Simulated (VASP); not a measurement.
# GdMg3 (Fm-3m) in VASP: single point with PBE

Aim: the single point of GdMg3 with PBE.

Program: VASP 6.6.1. These are calculated values, not measurements. Logs are shortened: lines on timing, memory, paths and dates and some standing lists are left out, and cuts for length are marked.

### 1 Starting point

The structure is cubic, space group Fm-3m (No. 225). Conventional cell: a = 7.358 Å, b = 7.358 Å, c = 7.358 Å, α = 90.00°, β = 90.00°, γ = 90.00°. Gd (site symmetry m-3m) has 8 Mg at 3.19 Å as nearest neighbours. Mg (site symmetry m-3m) is surrounded by 8 Mg at 3.19 Å. Mg (site symmetry -43m) has 4 Gd at 3.19 Å and 4 Mg at 3.19 Å as nearest neighbours.

The cell comes from a database or a generator and needn't be the stable form of this composition.

### 2 Single point, PBE, collinear spin, typed start

INCAR

```
SYSTEM = GdMg3
PREC = Accurate ; ENCUT = 520
EDIFF = 1E-7 ; ISMEAR = 0
SIGMA = 0.1 ; LREAL = .FALSE.
LASPH = .TRUE. ; NELM = 150
ALGO = Normal ; ISIF = 2
LWAVE = .FALSE. ; LCHARG = .TRUE.
ISPIN = 2 ; MAGMOM = 7.7 0 0 0
LORBIT = 11 ; LMAXMIX = 6
GGA = PE ; LELF = .TRUE.
LVHAR = .TRUE. ; NBANDS = 24
```

KPOINTS

```
Automatic mesh
0
G
  10 10 10
  0 0 0
```

POSCAR

```
GdMg3
1.0
    0.0000000000      3.6787846088      3.6787846088
    3.6787846088      0.0000000000      3.6787846088
    3.6787846088      3.6787846088      0.0000000000
Gd Mg
1 3
Direct
    0.0000000000      0.0000000000      0.0000000000
    0.5000000000      0.5000000000      0.5000000000
    0.2500000000      0.2500000000      0.2500000000
    0.7500000000      0.7500000000      0.7500000000
```

Potentials or basis: VASP PAW PBE potentials, release 64 (Gd, Mg).

On the command line:

```bash
cat potpaw_PBE.64/Gd/POTCAR potpaw_PBE.64/Mg/POTCAR > POTCAR
mpirun -np 1 vasp_std > vasp.out
```

OUTCAR:

```text
SYSTEM = GdMg3
   PREC = Accurate
   ENCUT = 520
   EDIFF = 1E-7
   ISMEAR = 0
   LREAL = .FALSE.
   LASPH = .TRUE.
   NELM = 150
   ISIF = 2
   ISPIN = 2
   LORBIT = 11
   GGA = PE

 ion  position               nearest neighbor table
   1  0.000  0.000  0.000-   4 3.19   4 3.19   4 3.19   3 3.19   3 3.19   3 3.19   4 3.19   3 3.19

   2  0.500  0.500  0.500-   3 3.19   3 3.19   3 3.19   4 3.19   4 3.19   4 3.19   4 3.19   3 3.19

   3  0.250  0.250  0.250-   1 3.19   1 3.19   1 3.19   2 3.19   2 3.19   2 3.19   2 3.19   1 3.19

   4  0.750  0.750  0.750-   2 3.19   2 3.19   2 3.19   1 3.19   1 3.19   1 3.19   2 3.19   1 3.19

  LATTYP: Found a face centered cubic cell.
 ALAT       =     7.3575692176

  Lattice vectors:

 A1 = (   0.0000000000,   3.6787846088,   3.6787846088)
 A2 = (   3.6787846088,   0.0000000000,   3.6787846088)
 A3 = (   3.6787846088,   3.6787846088,   0.0000000000)

Analysis of symmetry for initial positions (statically):
=====================================================================
 Subroutine PRICEL returns:
 Original cell was already a primitive cell.

 Routine SETGRP: Setting up the symmetry group for a
 face centered cubic supercell.

 Subroutine GETGRP returns: Found 48 space group operations
 (whereof 48 operations were pure point group operations)
 out of a pool of 48 trial point group operations.

The static configuration has the point symmetry O_h .

Analysis of symmetry for dynamics (positions and initial velocities):
=====================================================================
 Subroutine PRICEL returns:
 Original cell was already a primitive cell.

 Routine SETGRP: Setting up the symmetry group for a
 face centered cubic supercell.

 Subroutine GETGRP returns: Found 48 space group operations
 (whereof 48 operations were pure point group operations)
 out of a pool of 48 trial point group operations.

The dynamic configuration has the point symmetry O_h .

Analysis of structural, dynamic, and magnetic symmetry:
=====================================================================
 Subroutine PRICEL returns:
 Original cell was already a primitive cell.

 Routine SETGRP: Setting up the symmetry group for a
 face centered cubic supercell.

 Subroutine GETGRP returns: Found 48 space group operations
 (whereof 48 operations were pure point group operations)
 out of a pool of 48 trial point group operations.

The overall configuration has the point symmetry O_h .

 Subroutine INISYM returns: Found 48 space group operations
 (whereof 48 operations are pure point group operations),
 and found     1 'primitive' translations

----------------------------------------------------------------------------------------

                                     Primitive cell

  volume of cell :      99.5733

  direct lattice vectors                    reciprocal lattice vectors
     0.000000000  3.678784609  3.678784609    -0.135914454  0.135914454  0.135914454
     3.678784609  0.000000000  3.678784609     0.135914454 -0.135914454  0.135914454
     3.678784609  3.678784609  0.000000000     0.135914454  0.135914454 -0.135914454

  length of vectors
     5.202587087  5.202587087  5.202587087     0.235410739  0.235410739  0.235410739

  position of ions in fractional coordinates (direct lattice)
     0.000000000  0.000000000  0.000000000
     0.500000000  0.500000000  0.500000000
     0.250000000  0.250000000  0.250000000
     0.750000000  0.750000000  0.750000000

  ion indices of the primitive-cell ions
   primitive index   ion index
                 1           1
                 2           2
                 3           3
                 4           4

----------------------------------------------------------------------------------------

 KPOINTS: Automatic mesh

Automatic generation of k-mesh.
 Grid dimensions read from file:
 generate k-points for:   10   10   10

 Generating k-lattice:

  Cartesian coordinates                     Fractional coordinates (reciprocal lattice)
    -0.013591445  0.013591445  0.013591445     0.100000000  0.000000000  0.000000000
     0.013591445 -0.013591445  0.013591445     0.000000000  0.100000000  0.000000000
     0.013591445  0.013591445 -0.013591445     0.000000000  0.000000000  0.100000000

  Length of vectors
     0.023541074  0.023541074  0.023541074

  Shift w.r.t. Gamma in fractional coordinates (k-lattice)
     0.000000000  0.000000000  0.000000000

 Subroutine IBZKPT returns following result:
 ===========================================

 Found     47 irreducible k-points:

 Following reciprocal coordinates:
            Coordinates               Weight
  0.000000  0.000000  0.000000      1.000000
  0.100000  0.000000  0.000000      8.000000
  0.200000  0.000000  0.000000      8.000000
  0.300000  0.000000  0.000000      8.000000
  0.400000  0.000000  0.000000      8.000000
  0.500000  0.000000  0.000000      4.000000
[... 16 lines left out ...]
  0.300000  0.300000  0.000000      6.000000
  0.400000  0.300000  0.000000     24.000000
 [... further k-points ...]
   k-points           NKPTS =     47   k-points in BZ     NKDIM =     47   number of bands    NBANDS=     24
   number of dos      NEDOS =    301   number of ions     NIONS =      4
   total plane-waves  NPLWV =  64000
   dimension x,y,z NGX =    40 NGY =   40 NGZ =   40
   dimension x,y,z NGXF=    80 NGYF=   80 NGZF=   80
   ions per type =               1   3
   NGX,Y,Z   is equivalent  to a cutoff of  12.78, 12.78, 12.78 a.u.
   NGXF,Y,Z  is equivalent  to a cutoff of  25.56, 25.56, 25.56 a.u.
 SYSTEM =  GdMg3
   PREC   = accura    normal or accurate (medium, high low for compatibility)
   ISTART =      0    job   : 0-new  1-cont  2-samecut
   ICHARG =      2    charge: 1-file 2-atom 10-const
   ISPIN  =      2    spin polarized calculation?
   LNONCOLLINEAR =      F non collinear calculations
   LSORBIT =      F    spin-orbit coupling
   LASPH  =      T    aspherical Exc in radial PAW
   ENCUT  =  520.0 eV  38.22 Ry    6.18 a.u.   9.67  9.67  9.67*2*pi/ulx,y,z
   NELM   =    150;   NELMIN=  2; NELMDL= -5     # of ELM steps
   EDIFF  = 0.1E-06   stopping-criterion for ELM
   LREAL  =      F    real-space projection
   EDIFFG = 0.1E-05   stopping-criterion for IOM
   NSW    =      0    number of steps for IOM
   IBRION =     -1    ionic relax: 0-MD 1-quasi-New 2-CG
   NFREE  =      0    steps in history (QN), initial steepest desc. (CG)
   ISIF   =      2    stress and relaxation
   ISYM   =      2    0-nonsym 1-usesym 2-fastsym
   POTIM  = 0.5000    time-step for ionic-motion
   TEBEG  =    0.0;   TEEND  =   0.0 temperature during run
   PSTRESS=    0.0 pullay stress
   NELECT =      24.0000    total number of electrons
   NUPDOWN=      -1.0000    fix difference up-down
   EMIN   =  10.00;   EMAX   =-10.00  energy-range for DOS
   EFERMI =   0.00;   METHOD = LEGACY
   ISMEAR =     0;   SIGMA  =   0.10  broadening in eV -4-tet -1-fermi 0-gaus
   EFERMI_NEDOS =   21; number of points for ismear=-14 and -15
   IALGO  =     38    algorithm
   IMIX   =      4    mixing-type and parameters
     AMIX     =   0.40;   BMIX     =  1.00
     AMIX_MAG =   1.60;   BMIX_MAG =  1.00
  volume/ion in A,a.u.               =      24.89       167.99
  Fermi-wavevector in a.u.,A,eV,Ry     =   1.018820  1.925291 14.122774  1.037995
  Thomas-Fermi vector in A             =   2.152299
   LORBIT       =     11    0 simple, 1 ext, 2 COOP (PROOUT), +10 PAW based schemes
   GGA     = PE    functional components
   LHFCALC =     F    Hartree Fock is set to
   AEXX    =    0.0000 exact exchange contribution
   IVDW    =     0    specifies the selected vdW correction
   LEPSILON=     F    determine dielectric tensor
   LRPA    =     F    only Hartree local field effects (RPA)
 spin polarized calculation
 Gauss-broadening in eV      SIGMA  =   0.10
  energy-cutoff  :      520.00
  volume of cell :       99.57
 maximum number of plane-waves:      2733
   NGX = 19   NGY = 19   NGZ = 19

 number of electron      23.9999997 magnetization       7.2095445

 Free energy of the ion-electron system (eV)
  ---------------------------------------------------
  ext. energy  EPLUGINS =         0.00000000
  ---------------------------------------------------
  free energy    TOTEN  =       -16.58608241 eV

  energy without entropy =      -16.57423153  energy(sigma->0) =      -16.58015697

 E-fermi :   2.6975     XC(G=0):  -9.0572

 val. band max:        2.6749253437   @ k =   0.3000   0.1000   0.0000
 cond. band min:       2.7340736017   @ k =   0.2000   0.1000   0.0000
 fundamental gap:      0.0591482579
 Fermi energy:         2.6975492652

 spin component 1

 k-point     1 :       0.0000    0.0000    0.0000
  band No.  band energies     occupation
      1     -42.6988      1.00000
      2     -20.0970      1.00000
      3     -20.0970      1.00000
      4     -20.0970      1.00000
      5      -3.5578      1.00000
      6      -2.2440      1.00000
[... 637 lines left out ...]
     23       7.9946      0.00000
     24       8.4919      0.00000

 [... further k-points ...]

 spin component 2

 k-point     1 :       0.0000    0.0000    0.0000
  band No.  band energies     occupation
      1     -39.5333      1.00000
      2     -17.8534      1.00000
      3     -17.8534      1.00000
      4     -17.8534      1.00000
      5      -3.4255      1.00000
      6       2.3069      1.00000
[... 637 lines left out ...]
     23       8.1234      0.00000
     24       8.9630      0.00000

 [... further k-points ...]

------------------------ aborting loop because EDIFF is reached ----------------------------------------

  FORCE on cell =-STRESS in cart. coord.  units (eV):
  Direction    XX          YY          ZZ          XY          YZ          ZX
  --------------------------------------------------------------------------------------
  -------------------------------------------------------------------------------------
  Total       -0.0458568     -0.0458568     -0.0458568      0.0000000      0.0000000      0.0000000
  in kB       -0.7378549     -0.7378549     -0.7378549      0.0000000      0.0000000      0.0000000
  external PRESSURE =      -0.7378549 kB  Pullay stress =       0.0000000 kB

 VOLUME and BASIS-vectors are now :
 -----------------------------------------------------------------------------
  energy-cutoff  :      520.00
  volume of cell :       99.57
      direct lattice vectors                 reciprocal lattice vectors
     0.000000000  3.678784609  3.678784609    -0.135914454  0.135914454  0.135914454
     3.678784609  0.000000000  3.678784609     0.135914454 -0.135914454  0.135914454
     3.678784609  3.678784609  0.000000000     0.135914454  0.135914454 -0.135914454

 POSITION                                       TOTAL-FORCE (eV/Angst)
 -----------------------------------------------------------------------------------
      0.00000      0.00000      0.00000         0.000000      0.000000     -0.000000
      3.67878      3.67878      3.67878         0.000000      0.000000     -0.000000
      1.83939      1.83939      1.83939         0.000000      0.000000      0.000000
      5.51818      5.51818      5.51818        -0.000000     -0.000000     -0.000000
 -----------------------------------------------------------------------------------
    total drift:                               -0.000000      0.000000     -0.000000

  FREE ENERGIE OF THE ION-ELECTRON SYSTEM (eV)
  ---------------------------------------------------
  free  energy   TOTEN  =       -16.5860824149 eV

  energy  without entropy=      -16.5742315322  energy(sigma->0) =      -16.58015697

 total charge

# of ion       s       p       d       f       tot
--------------------------------------------------
    1        2.042   5.575   0.587   7.014  15.218
    2        0.190   0.134   0.010   0.000   0.334
    3        0.228   0.135   0.010   0.000   0.373
    4        0.228   0.135   0.010   0.000   0.373
--------------------------------------------------
tot          2.688   5.979   0.617   7.014  16.299

 magnetization (x)

# of ion       s       p       d       f       tot
--------------------------------------------------
    1        0.004  -0.080   0.134   6.784   6.842
    2       -0.006  -0.004   0.000   0.000  -0.010
    3       -0.004   0.004   0.001   0.000   0.000
    4       -0.004   0.004   0.001   0.000   0.000
--------------------------------------------------
tot         -0.011  -0.076   0.136   6.784   6.832
```

Run time: 8.7 min. Hardware: 1 thread of Intel Xeon Platinum 8488C (Sapphire Rapids), shared host; peak memory 0.4 GiB.

Results:

* Free energy: -16.5861 eV
* Pressure: -0.1 GPa
* Band gap on the k mesh: none (metal or under the smearing width)
* Net moment: 7.21 μB per cell
* Site moments: Gd +6.84; Mg -0.01, +0.00 μB
* Valence electrons inside the program's atomic spheres: Gd 15.22; Mg 0.33, 0.37

Levels at points of the mesh, in eV from the Fermi level:
Spin up:
```csv
k point,band 12,band 13,band 14,band 15,band 16,band 17,band 18,band 19,band 20,band 21
"(0.00, 0.00, 0.00)",-4.89,-0.77,-0.77,-0.77,0.72,0.72,2.12,2.12,2.12,2.52
"(0.50, 0.00, 0.00)",-4.18,-3.95,-0.92,-0.92,0.81,1.36,1.36,1.61,1.79,1.79
"(0.50, 0.50, 0.00)",-3.67,-3.19,-2.19,-0.56,-0.56,-0.09,1.48,1.48,1.65,4.37
```
Spin down:
| k point | band 5 | band 6 | band 7 | band 8 | band 9 | band 10 | band 11 | band 12 |
| --- | --- | --- | --- | --- | --- | --- | --- | --- |
| (0.00, 0.00, 0.00) | -6.12 | -0.39 | -0.39 | -0.39 | 0.24 | 0.32 | 0.32 | 0.32 |
| (0.50, 0.00, 0.00) | -3.99 | -3.85 | -0.62 | -0.62 | 0.20 | 0.30 | 0.30 | 0.41 |
| (0.50, 0.50, 0.00) | -3.54 | -3.06 | -1.95 | -0.54 | -0.54 | 0.36 | 0.37 | 0.41 |

Caveat: spin-orbit coupling is left out, which moves the levels of the heavy elements; without U or exact exchange the f levels are misplaced, which can shift volumes. The state reached can hang on the start; a lower one may exist.
